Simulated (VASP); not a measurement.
Calculation: PW91 GGA, VASP's PBE PAW potentials (set 64) (plane waves; VASP 6.6.1).

The input files of a VASP run:

File POSCAR:
```
Au
1
    0.0000000000     2.0824569434     2.0824569434
    2.0824569434     0.0000000000     2.0824569434
    2.0824569434     2.0824569434     0.0000000000
Au
1
Direct
  0.0000000000   0.0000000000   0.0000000000
```

**KPOINTS**
```
k-points along high-symmetry lines
15
Line-mode
Reciprocal
  0.000000   0.000000   0.000000 ! GAMMA
  0.500000   0.000000   0.500000 ! X

  0.500000   0.000000   0.500000 ! X
  0.625000   0.250000   0.625000 ! U

  0.375000   0.375000   0.750000 ! K
  0.000000   0.000000   0.000000 ! GAMMA

  0.000000   0.000000   0.000000 ! GAMMA
  0.500000   0.500000   0.500000 ! L

  0.500000   0.500000   0.500000 ! L
  0.500000   0.250000   0.750000 ! W

  0.500000   0.250000   0.750000 ! W
  0.500000   0.000000   0.500000 ! X
```

### INCAR
```
SYSTEM  =  Au
PREC  =  Accurate; ENCUT  =  520; LREAL  =  .FALSE.
LASPH  =  .TRUE.; ICHARG  =  11
EDIFF  =  1E-7; NELM  =  100; ALGO  =  Normal
LMAXMIX  =  6
ISMEAR  =  0; SIGMA  =  0.05
GGA  =  91
LWAVE  =  .FALSE.; LCHARG  =  .FALSE.; LORBIT  =  11
```

POTCAR, in this order: Au (PBE.64 set). Program: vasp_std. Read from the step before: CHGCAR.

What VASP printed:

**OUTCAR**
```
 ion  position               nearest neighbor table
   1  0.000  0.000  0.000-
  LATTYP: Found a face centered cubic cell.
 ALAT       =     4.1649138868
 Subroutine PRICEL returns:
 Original cell was already a primitive cell.
 Subroutine GETGRP returns: Found 48 space group operations
The static configuration has the point symmetry O_h .
The dynamic configuration has the point symmetry O_h .
 Subroutine INISYM returns: Found 48 space group operations
   k-points           NKPTS =     90   k-points in BZ     NKDIM =     90   number of bands    NBANDS=      9
   number of dos      NEDOS =    301   number of ions     NIONS =      1
   total plane-waves  NPLWV =  13824
   dimension x,y,z NGX =    24 NGY =   24 NGZ =   24
   dimension x,y,z NGXF=    48 NGYF=   48 NGZF=   48
   ions per type =               1
   PREC   = accura    normal or accurate (medium, high low for compatibility)
   ISTART =      0    job   : 0-new  1-cont  2-samecut
   ICHARG =     11    charge: 1-file 2-atom 10-const
   ISPIN  =      1    spin polarized calculation?
   LNONCOLLINEAR =      F non collinear calculations
   LSORBIT =      F    spin-orbit coupling
   INIWAV =      1    electr: 0-lowe 1-rand  2-diag
   ENCUT  =  520.0 eV  38.22 Ry    6.18 a.u.   5.48  5.48  5.48*2*pi/ulx,y,z
   NELM   =    100;   NELMIN=  2; NELMDL= -5     # of ELM steps
...
```

**OSZICAR**
```
       N       E                     dE             d eps       ncg     rms          rms(c)
DAV:   1     0.452724485722E+02    0.45272E+02   -0.58631E+03  1756   0.108E+03
DAV:   2    -0.300484897832E+01   -0.48277E+02   -0.44254E+02  1694   0.200E+02
DAV:   3    -0.342063277739E+01   -0.41578E+00   -0.41524E+00  1974   0.186E+01
DAV:   4    -0.342175205448E+01   -0.11193E-02   -0.11193E-02  1809   0.101E+00
DAV:   5    -0.342176040828E+01   -0.83538E-05   -0.83538E-05  1866   0.836E-02
DAV:   6    -0.342176050033E+01   -0.92055E-07   -0.92456E-07  1849   0.824E-03
   1 F= -.34217605E+01 E0= -.34216898E+01  d E =-.141341E-03
```

OUTCAR:
```
 val. band max:        9.4443143064   @ k =   0.5000   0.4286   0.5714

 cond. band min:       9.5663624760   @ k =   0.2946   0.2946   0.5893



 k-point     1 :       0.0000    0.0000    0.0000
  band No.  band energies     occupation
      1      -0.7035      2.00000
      2       4.1373      2.00000
      3       4.1373      2.00000
      4       4.1373      2.00000
      5       5.5126      2.00000
      6       5.5126      2.00000
      7      23.1423      0.00000
      8      26.7835      0.00000
      9      26.7835      0.00000

 k-point     2 :       0.0357    0.0000    0.0357
  band No.  band energies     occupation
      1      -0.6468      2.00000
      2       4.1092      2.00000
      3       4.1619      2.00000
      4       4.1619      2.00000
      5       5.4828      2.00000
      6       5.5247      2.00000
      7      23.2068      0.00000
      8      26.5665      0.00000
      9      26.7375      0.00000

 k-point     3 :       0.0714    0.0000    0.0714
  band No.  band energies     occupation
      1      -0.4780      2.00000
      2       4.0275      2.00000
      3       4.2354      2.00000
      4       4.2354      2.00000
      5       5.3962      2.00000
      6       5.5606      2.00000
      7      23.3959      0.00000
      8      26.0767      0.00000
      9      26.5739      0.00000

 k-point     4 :       0.1071    0.0000    0.1071
  band No.  band energies     occupation
      1      -0.2018      2.00000
      2       3.8985      2.00000
      3       4.3568      2.00000
      4       4.3568      2.00000
      5       5.2619      2.00000
      6       5.6188      2.00000
      7      23.6973      0.00000
      8      25.5433      0.00000
      9      26.2292      0.00000

 k-point     5 :       0.1429    0.0000    0.1429
  band No.  band energies     occupation
      1       0.1726      2.00000
      2       3.7318      2.00000
      3       4.5240      2.00000
      4       4.5240      2.00000
...
```

The density is held fixed in this step, so its total energy and stress have no physical meaning. Unless said otherwise, spin-orbit coupling is left out, though it shifts the bands of the heavy elements here.

Au is a metal: the "val. band max" and "cond. band min" printed above are only the nearest levels below and above the Fermi level at the sampled points of the path, and the space between them is no band gap. The crystal has the fcc structure. It was relaxed first, which changed the volume by +6 %.
